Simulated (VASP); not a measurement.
# MnSe with optB86b-vdW + U: from relaxation to properties, part 2 of 10

What structure does MnSe take at this level, and what are its properties? The start is a cell from a database of measured crystal structures.

VASP 6.6.1, plane waves and PAW; the level of theory is named at each step.

So far, gap on the k-mesh (eV): step 2 (magnetic start: ferromagnetic) 0.664.

The database entry behind the starting cell differs from later determinations by our own check (about 0.4 % short), so it need not match the best structure at ambient conditions.

## 3. Magnetic start: antiferromagnetic, q = (0, 0, 1/2)

This step: optB86b-vdW, DFT+U (Mn d 5 eV), spin-polarised from an antiferromagnetic start; plane waves and PAW (Mn_pv, Se) (VASP 6.6.1).

System of this step: MnSe. The structure is cubic, space group Fm-3m (No. 225). Conventional cell: a = 5.440 Å, b = 5.440 Å, c = 5.440 Å, α = 90.00°, β = 90.00°, γ = 90.00°. Nearest to Mn lie 6 Se at 2.72 Å. Nearest to Se lie 6 Mn at 2.72 Å. Farther neighbours and most contacts between anions are not listed.

Next, a pattern with opposite moments, which needs a doubled cell; q is given in the reciprocal vectors of the primitive cell.

Contents of INCAR:

```
SYSTEM = MnSe
PREC = Accurate
ENCUT = 400
EDIFF = 1E-06
NELM = 100
ISMEAR = 0
SIGMA = 0.05
LREAL = .FALSE.
ALGO = Normal
GGA = MK
AGGAC = 0
LUSE_VDW = .TRUE.
PARAM1 = 0.1234
PARAM2 = 1
LASPH = .TRUE.
NBANDS = 27
ISPIN = 2
MAGMOM = 4 -4 0 0
LDAU = .TRUE.
LDAUTYPE = 2
LDAUL = 2 -1
LDAUU = 5 0
LDAUJ = 0 0
LDAUPRINT = 1
LMAXMIX = 4
LORBIT = 11
LWAVE = .FALSE.
LCHARG = .FALSE.
KPAR = 4
ISIF = 2
```

Contents of POSCAR:

```
MnSe
1.0
    0.0000000000      2.7200000000      2.7200000000
    2.7200000000      0.0000000000      2.7200000000
    5.4400000000      5.4400000000      0.0000000000
Mn Se
2 2
Direct
    0.0000000000      0.0000000000      0.0000000000
    0.0000000000      0.0000000000      0.5000000000
    0.5000000000      0.5000000000      0.2500000000
    0.5000000000      0.5000000000      0.7500000000
```

Contents of KPOINTS:

```
Automatic mesh
0
Gamma
7 7 7
0 0 0
```

The projector-augmented-wave data sets are Mn_pv and Se (PBE family, release 64).

On the command line:

```
> mpirun -np 4 vasp_std
```

Output:

```text
[banner, memory and clock lines left out]
running    4 mpi-ranks, on    1 nodes
 distrk:  each k-point on    1 cores,    4 groups
 distr:  one band on    1 cores,    1 groups

 POSCAR found type information on POSCAR MnSe
 POSCAR found :  2 types and       4 ions
 [... a notice as in an earlier step ...]

 [... a notice as in an earlier step ...]

 LDA part: xc-table for (Slater+PW92), standard interpolation
 POSCAR, INCAR and KPOINTS ok, starting setup
 FFT: planning ... GRIDC
 FFT: planning ... GRID_SOFT
 FFT: planning ... GRID
 WAVECAR not read
 entering main loop
       N       E                     dE             d eps       ncg     rms          rms(c)
DAV:   1     0.332706567504E+03    0.33271E+03   -0.18524E+04  5416   0.122E+03
DAV:   2     0.116771870957E+02   -0.32103E+03   -0.31019E+03  4856   0.361E+02
DAV:   3    -0.109475296009E+02   -0.22625E+02   -0.22218E+02  5553   0.993E+01
DAV:   4    -0.114869948129E+02   -0.53947E+00   -0.53816E+00  5336   0.152E+01
DAV:   5    -0.114939279218E+02   -0.69331E-02   -0.69320E-02  5494   0.204E+00    0.135E+01
DAV:   6    -0.129043968801E+02   -0.14105E+01   -0.18105E+01  4812   0.453E+01    0.146E+01
DAV:   7    -0.140159510549E+02   -0.11116E+01   -0.30558E+00  5042   0.123E+01    0.789E+00
DAV:   8    -0.139791309427E+02    0.36820E-01   -0.23075E-01  5230   0.388E+00    0.502E+00
DAV:   9    -0.140413907312E+02   -0.62260E-01   -0.48534E-02  5147   0.242E+00    0.601E-01
DAV:  10    -0.140413955736E+02   -0.48424E-05   -0.14903E-02  5738   0.124E+00    0.231E-01
DAV:  11    -0.140419306291E+02   -0.53506E-03   -0.13082E-03  5028   0.306E-01    0.129E-01
DAV:  12    -0.140421717456E+02   -0.24112E-03   -0.25263E-04  5335   0.134E-01    0.552E-02
DAV:  13    -0.140422089296E+02   -0.37184E-04   -0.64187E-05  5104   0.447E-02    0.236E-02
DAV:  14    -0.140422150292E+02   -0.60997E-05   -0.49990E-06  5150   0.169E-02    0.105E-02
DAV:  15    -0.140422187697E+02   -0.37404E-05   -0.38898E-06  5077   0.139E-02    0.210E-03
DAV:  16    -0.140422196009E+02   -0.83129E-06   -0.57617E-07  2703   0.514E-03
   1 F= -.14042220E+02 E0= -.14042220E+02  d E =-.634328E-20  mag=     0.0000
```

The job ended after 96 s (4 MPI ranks of AMD EPYC 7R43, shared host; peak memory 2 GiB; 6.3 min of CPU time).

OUTCAR, selected parts (step 3):

```text
  LATTYP: Found a trigonal (rhomboedric) cell.
 ALAT       =     6.6626121004
 COS(alpha) =     0.8333333333

 Subroutine GETGRP returns: Found 12 space group operations
 (whereof 12 operations were pure point group operations)

The static configuration has the point symmetry D_3d.

 Found     44 irreducible k-points:

   k-points           NKPTS =     44   k-points in BZ     NKDIM =     44   number of bands    NBANDS=     27

   dimension x,y,z NGX =    28 NGY =   28 NGZ =   50
   dimension x,y,z NGXF=    56 NGYF=   56 NGZF=  100

   ENCUT  =  400.0 eV  29.40 Ry    5.42 a.u.   6.27  6.27 12.55*2*pi/ulx,y,z

   NELECT =      38.0000    total number of electrons

atom =   1  type =  1  l = 2

 onsite density matrix

spin component  1

  0.9364 -0.0000 -0.0007 -0.0000  0.0000
 -0.0000  0.9364 -0.0003  0.0000  0.0006
 -0.0007 -0.0003  0.9541 -0.0003 -0.0000
 -0.0000  0.0000 -0.0003  0.9364 -0.0006
  0.0000  0.0006 -0.0000 -0.0006  0.9541

spin component  2

  0.0138 -0.0000  0.0006 -0.0000  0.0000
 -0.0000  0.0138  0.0003  0.0000 -0.0005
  0.0006  0.0003  0.0823  0.0003  0.0000
 -0.0000  0.0000  0.0003  0.0138  0.0005
  0.0000 -0.0005  0.0000  0.0005  0.0823

 occupancies and eigenvectors

  o =  0.0138  v =  0.0000  0.0000  0.0000  0.0000  0.0000  0.8141  0.3531 -0.0106  0.4610 -0.0008      0.0000  0.0000  0.0000  0.0000  0.0000  0.0000  0.0000  0.0000  0.0000  0.0000
  o =  0.0138  v =  0.0000  0.0000  0.0000  0.0000  0.0000 -0.0623 -0.7362  0.0008  0.6738 -0.0106      0.0000  0.0000  0.0000  0.0000  0.0000  0.0000  0.0000  0.0000  0.0000  0.0000
  o =  0.0138  v =  0.0000  0.0000  0.0000  0.0000  0.0000  0.5774 -0.5774  0.0000 -0.5774 -0.0000      0.0000  0.0000  0.0000  0.0000  0.0000  0.0000  0.0000  0.0000  0.0000  0.0000
  o =  0.0823  v =  0.0000  0.0000  0.0000  0.0000  0.0000 -0.0086 -0.0054 -0.9891 -0.0032  0.1471      0.0000  0.0000  0.0000  0.0000  0.0000  0.0000  0.0000  0.0000  0.0000  0.0000
  o =  0.0823  v =  0.0000  0.0000  0.0000  0.0000  0.0000  0.0013 -0.0068  0.1471  0.0081  0.9891      0.0000  0.0000  0.0000  0.0000  0.0000  0.0000  0.0000  0.0000  0.0000  0.0000
  o =  0.9363  v = -0.8153 -0.4290 -0.0453 -0.3863  0.0014  0.0000  0.0000  0.0000  0.0000  0.0000      0.0000  0.0000  0.0000  0.0000  0.0000  0.0000  0.0000  0.0000  0.0000  0.0000
  o =  0.9363  v =  0.0247 -0.6937  0.0014  0.7184  0.0453  0.0000  0.0000  0.0000  0.0000  0.0000      0.0000  0.0000  0.0000  0.0000  0.0000  0.0000  0.0000  0.0000  0.0000  0.0000
  o =  0.9365  v =  0.5774 -0.5774 -0.0000 -0.5774 -0.0000  0.0000  0.0000  0.0000  0.0000  0.0000      0.0000  0.0000  0.0000  0.0000  0.0000  0.0000  0.0000  0.0000  0.0000  0.0000
  o =  0.9542  v = -0.0045  0.0296  0.1210 -0.0341  0.9916  0.0000  0.0000  0.0000  0.0000  0.0000      0.0000  0.0000  0.0000  0.0000  0.0000  0.0000  0.0000  0.0000  0.0000  0.0000
  o =  0.9542  v = -0.0368 -0.0223  0.9916 -0.0145 -0.1210  0.0000  0.0000  0.0000  0.0000  0.0000      0.0000  0.0000  0.0000  0.0000  0.0000  0.0000  0.0000  0.0000  0.0000  0.0000

atom =   2  type =  1  l = 2

 onsite density matrix

spin component  1

spin component  2

 occupancies and eigenvectors

  o =  0.0138  v = -0.6213  0.1481  0.0081 -0.7694  0.0069  0.0000  0.0000  0.0000  0.0000  0.0000      0.0000  0.0000  0.0000  0.0000  0.0000  0.0000  0.0000  0.0000  0.0000  0.0000
  o =  0.0138  v = -0.5297 -0.8029  0.0069  0.2732 -0.0081  0.0000  0.0000  0.0000  0.0000  0.0000      0.0000  0.0000  0.0000  0.0000  0.0000  0.0000  0.0000  0.0000  0.0000  0.0000
  o =  0.0138  v =  0.5774 -0.5774  0.0000 -0.5774 -0.0000  0.0000  0.0000  0.0000  0.0000  0.0000      0.0000  0.0000  0.0000  0.0000  0.0000  0.0000  0.0000  0.0000  0.0000  0.0000
  o =  0.0823  v = -0.0086 -0.0055 -0.9859 -0.0030  0.1668  0.0000  0.0000  0.0000  0.0000  0.0000      0.0000  0.0000  0.0000  0.0000  0.0000  0.0000  0.0000  0.0000  0.0000  0.0000
  o =  0.0823  v =  0.0014 -0.0067  0.1668  0.0081  0.9859  0.0000  0.0000  0.0000  0.0000  0.0000      0.0000  0.0000  0.0000  0.0000  0.0000  0.0000  0.0000  0.0000  0.0000  0.0000
  o =  0.9363  v =  0.0000  0.0000  0.0000  0.0000  0.0000 -0.5379 -0.8000 -0.0299  0.2621  0.0341      0.0000  0.0000  0.0000  0.0000  0.0000  0.0000  0.0000  0.0000  0.0000  0.0000
  o =  0.9363  v =  0.0000  0.0000  0.0000  0.0000  0.0000 -0.6132  0.1592 -0.0341 -0.7724 -0.0299      0.0000  0.0000  0.0000  0.0000  0.0000  0.0000  0.0000  0.0000  0.0000  0.0000
  o =  0.9365  v =  0.0000  0.0000  0.0000  0.0000  0.0000  0.5774 -0.5774 -0.0000 -0.5774 -0.0000      0.0000  0.0000  0.0000  0.0000  0.0000  0.0000  0.0000  0.0000  0.0000  0.0000
  o =  0.9542  v =  0.0000  0.0000  0.0000  0.0000  0.0000  0.0220 -0.0148 -0.5925  0.0368 -0.8043      0.0000  0.0000  0.0000  0.0000  0.0000  0.0000  0.0000  0.0000  0.0000  0.0000
  o =  0.9542  v =  0.0000  0.0000  0.0000  0.0000  0.0000 -0.0298 -0.0339  0.8043  0.0041 -0.5925      0.0000  0.0000  0.0000  0.0000  0.0000  0.0000  0.0000  0.0000  0.0000  0.0000

 E-fermi :   5.2242

 spin component 1
 k-point     1 :       0.0000    0.0000    0.0000
  band No.  band energies     occupation
    ...
     15       4.0714      1.00000
     16       4.0714      1.00000
     17       4.4265      1.00000
     18       4.4265      1.00000
     19       4.4287      1.00000
     20       7.2075      0.00000
     21       8.1052      0.00000
     22       8.1052      0.00000
     23       8.1338      0.00000
     24       8.4685      0.00000
    ...

 k-point     2 :       0.1429    0.0000    0.0000
  band No.  band energies     occupation
    ...
     15       3.0046      1.00000
     16       3.2351      1.00000
     17       3.6385      1.00000
     18       4.5673      1.00000
     19       4.5743      1.00000
     20       7.8298      0.00000
     21       7.9498      0.00000
     22       8.3191      0.00000
     23       8.5441      0.00000
     24       8.6140      0.00000
    ...

 k-point     3 :       0.2857    0.0000    0.0000
  band No.  band energies     occupation
    ...
     15       1.4521      1.00000
     16       2.1771      1.00000
     17       3.0968      1.00000
     18       4.4182      1.00000
     19       4.4432      1.00000
     20       7.4351      0.00000
     21       7.9551      0.00000
     22       8.4544      0.00000
     23       8.5128      0.00000
     24       8.8365      0.00000
    ...

 k-point     4 :       0.4286    0.0000    0.0000
  band No.  band energies     occupation
    ...
     15       0.8432      1.00000
     16       2.5072      1.00000
     17       2.7491      1.00000
     18       4.1845      1.00000
     19       4.3060      1.00000
     20       6.7522      0.00000
     21       7.2523      0.00000
     22       8.4002      0.00000
     23       8.7155      0.00000
     24       9.0203      0.00000
    ...

Total vdW correction in eV:      6.8183919

  Total        1.0104931      1.0104931      1.0104931     -0.0433681      0.0433681      0.0433681
  in kB       20.1130185     20.1130185     20.1130185     -0.8632064      0.8632064      0.8632064
  external PRESSURE =      20.1130185 kB  Pullay stress =       0.0000000 kB

  energy-cutoff  :      400.00
  volume of cell :       80.49
      direct lattice vectors                 reciprocal lattice vectors
     0.000000000  2.720000000  2.720000000    -0.183823529  0.183823529  0.183823529
     2.720000000  0.000000000  2.720000000     0.183823529 -0.183823529  0.183823529
     5.440000000  5.440000000  0.000000000     0.091911765  0.091911765 -0.091911765

 POSITION                                       TOTAL-FORCE (eV/Angst)
 -----------------------------------------------------------------------------------
      0.00000      0.00000      0.00000        -0.000000     -0.000000      0.000000
      2.72000      2.72000      0.00000        -0.000000     -0.000000      0.000000
      2.72000      2.72000      2.72000         0.000000      0.000000      0.000000
      5.44000      5.44000      2.72000        -0.000000     -0.000000     -0.000000
 -----------------------------------------------------------------------------------
    total drift:                               -0.000000      0.000000      0.000000

  FREE ENERGIE OF THE ION-ELECTRON SYSTEM (eV)
  ---------------------------------------------------
  free  energy   TOTEN  =       -14.0422196009 eV

  energy  without entropy=      -14.0422196009  energy(sigma->0) =      -14.04221960

Total vdW correction in eV:      6.8183685

 total charge
# of ion       s       p       d       tot
------------------------------------------
    1        0.226   6.163   4.906  11.295
    2        0.226   6.163   4.906  11.295
    3        1.443   2.470   0.023   3.936
    4        1.443   2.470   0.023   3.936
--------------------------------------------------
tot          3.338  17.265   9.858  30.461

 magnetization (x)
# of ion       s       p       d       tot
------------------------------------------
    1        0.026   0.021   4.501   4.548
    2       -0.026  -0.021  -4.501  -4.548
    3        0.000   0.000   0.000   0.000
    4        0.000   0.000   0.000   0.000
--------------------------------------------------
tot          0.000   0.000   0.000   0.000

[... 6 further parts left out ...]
```

At this level the cell is under a pressure of 2.0 GPa, so at these settings it is away from equilibrium.

Numbers from this step:

- electrons: 38
- bands: 27
- irreducible k-points: 44
- symmetry operations: 12
- free energy (TOTEN): -14.04 eV
- Fermi energy: 5.224 eV
- pressure: 2.011 GPa
- valence top at k: 0, 0, 0.4286
- least direct gap at k: 0.4286, 0, 0
- gap on the k-mesh: 1.786 eV
- least direct gap on the k-mesh: 2.446 eV

Spin moment in the PAW sphere by atom:

```csv
atom,spin moment in the PAW sphere (μB)
Mn1,4.55
Mn2,-4.55
Se3,0.00
Se4,0.00
```

The energy lies -15.0 meV an atom from the first pattern. The run ends antiferromagnetic with a largest moment of 4.55 μB, and the mesh shows a gap of 1.79 eV.

(Continued in part 3 of 10.)

[Lines on the potential files, build, host, timing and source positions are cut from VASP's logs without a mark.]

[Logs are printed without paths, hosts, clocks, repeated set-up lines and the standing remarks that a program may print on its own settings, such as how far it seeks lower states.]

[Hosts, paths, dates, database ids (printed as entryN), source tags and the programs' standing remarks are cut or masked in the printed files.]

[A measured line is paired with the nearest computed mode of its activity, which favours agreement.]

[In band tables of VASP the shares of atoms and orbitals are scaled to a sum of 1 inside the atoms' spheres.]
